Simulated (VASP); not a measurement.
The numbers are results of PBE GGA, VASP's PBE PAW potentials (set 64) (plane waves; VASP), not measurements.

VASP ran on this input.

**INCAR**
```
SYSTEM = Ag2O
PREC = Accurate
ENCUT = 520
EDIFF = 1E-7
NELM = 100
ALGO = Normal
LREAL = .FALSE.
LASPH = .TRUE.
ISMEAR = 1
SIGMA = 0.1
GGA = PE
LMAXMIX = 4
LWAVE = .FALSE.
LCHARG = .FALSE.
ISIF = 2
```

KPOINTS:
```
Automatic mesh
0
Gamma
7 7 7
0 0 0
```

### POSCAR
```
Ag2O
1
    4.8110627671     0.0000000000     0.0000000000
    0.0000000000     4.8110627671     0.0000000000
    0.0000000000     0.0000000000     4.8110627671
Ag O
4 2
Direct
  0.7500000000   0.2500000000   0.7500000000
  0.2500000000   0.7500000000   0.7500000000
  0.7500000000   0.7500000000   0.2500000000
  0.2500000000   0.2500000000   0.2500000000
  0.0000000000   0.0000000000   0.0000000000
  0.5000000000   0.5000000000   0.5000000000
```

POTCAR, in this order: Ag O (PBE.64 set). Program: vasp_std.

Output of the run:

OUTCAR:
```
 ion  position               nearest neighbor table
   1  0.750  0.250  0.750-   5 2.08   6 2.08   4 3.40   2 3.40   3 3.40   3 3.40   4 3.40   2 3.40
                             3 3.40   3 3.40   2 3.40   4 3.40   4 3.40   2 3.40
   2  0.250  0.750  0.750-   5 2.08   6 2.08   4 3.40   1 3.40   3 3.40   3 3.40   4 3.40   1 3.40
                             4 3.40   4 3.40   1 3.40   3 3.40   3 3.40   1 3.40
   3  0.750  0.750  0.250-   5 2.08   6 2.08   4 3.40   1 3.40   2 3.40   1 3.40   2 3.40   1 3.40
                             4 3.40   1 3.40   2 3.40   4 3.40   2 3.40   4 3.40
   4  0.250  0.250  0.250-   5 2.08   6 2.08   3 3.40   1 3.40   2 3.40   1 3.40   2 3.40   2 3.40
                             3 3.40   2 3.40   1 3.40   3 3.40   1 3.40   3 3.40
   5  0.000  0.000  0.000-   1 2.08   2 2.08   3 2.08   4 2.08
   6  0.500  0.500  0.500-   1 2.08   2 2.08   3 2.08   4 2.08
  LATTYP: Found a simple cubic cell.
 ALAT       =     4.8110627671
 Subroutine PRICEL returns:
 Original cell was already a primitive cell.
 Subroutine GETGRP returns: Found 48 space group operations
The static configuration has the point symmetry T_d .
 The point group associated with its full space group is O_h .
The dynamic configuration has the point symmetry T_d .
 Subroutine INISYM returns: Found 48 space group operations
 Subroutine IBZKPT returns following result:
 Found     20 irreducible k-points:

 Following reciprocal coordinates:
            Coordinates               Weight
...
```

OSZICAR:
```
       N       E                     dE             d eps       ncg     rms          rms(c)
DAV:   1     0.384459937437E+03    0.38446E+03   -0.28823E+04  1320   0.162E+03
DAV:   2    -0.112171970518E+01   -0.38558E+03   -0.37436E+03  1426   0.358E+02
DAV:   3    -0.251921886493E+02   -0.24070E+02   -0.23692E+02  1515   0.859E+01
DAV:   4    -0.255449882082E+02   -0.35280E+00   -0.35233E+00  1418   0.112E+01
DAV:   5    -0.255485808439E+02   -0.35926E-02   -0.35901E-02  1544   0.110E+00    0.197E+01
DAV:   6    -0.218262431408E+02    0.37223E+01   -0.25692E+01  1654   0.363E+01    0.117E+01
DAV:   7    -0.214829930734E+02    0.34325E+00   -0.25083E+00  1493   0.128E+01    0.830E+00
DAV:   8    -0.215695973116E+02   -0.86604E-01   -0.14263E+00  1414   0.656E+00    0.377E+00
DAV:   9    -0.214615060807E+02    0.10809E+00   -0.34042E-01  1564   0.359E+00    0.758E-01
DAV:  10    -0.214608212682E+02    0.68481E-03   -0.26219E-02  1341   0.950E-01    0.251E-01
DAV:  11    -0.214607421000E+02    0.79168E-04   -0.74094E-04  1596   0.156E-01    0.151E-01
DAV:  12    -0.214607401750E+02    0.19250E-05   -0.18177E-04  1360   0.952E-02    0.289E-02
DAV:  13    -0.214607268741E+02    0.13301E-04   -0.73628E-05  1924   0.634E-02    0.112E-02
DAV:  14    -0.214607273839E+02   -0.50980E-06   -0.70546E-06  1345   0.165E-02    0.824E-03
DAV:  15    -0.214607270857E+02    0.29817E-06   -0.22957E-06  1445   0.862E-03    0.115E-03
DAV:  16    -0.214607269866E+02    0.99105E-07   -0.14322E-07   797   0.323E-03
   1 F= -.21460727E+02 E0= -.21460880E+02  d E =0.460143E-03
```

**OUTCAR**
```
------------------------ aborting loop because EDIFF is reached ----------------------------------------
  FORCE on cell =-STRESS in cart. coord.  units (eV):
  Direction    XX          YY          ZZ          XY          YZ          ZX
  --------------------------------------------------------------------------------------
  Total       -0.0288311     -0.0288311     -0.0288311      0.0000000      0.0000000      0.0000000
  in kB       -0.4148097     -0.4148097     -0.4148097      0.0000000      0.0000000      0.0000000
  external PRESSURE =      -0.4148097 kB  Pullay stress =       0.0000000 kB
  volume of cell :      111.36
      direct lattice vectors                 reciprocal lattice vectors
     4.811062767  0.000000000  0.000000000     0.207854283  0.000000000  0.000000000
     0.000000000  4.811062767  0.000000000     0.000000000  0.207854283  0.000000000
     0.000000000  0.000000000  4.811062767     0.000000000  0.000000000  0.207854283
  FREE ENERGIE OF THE ION-ELECTRON SYSTEM (eV)
  ---------------------------------------------------
  free  energy   TOTEN  =       -21.4607269866 eV

  energy  without entropy=      -21.4611871297  energy(sigma->0) =      -21.46088037
```
(Selected blocks of OUTCAR.)

The compound is Ag2O in the cuprite structure. It was relaxed first, which changed the volume by +5 %.
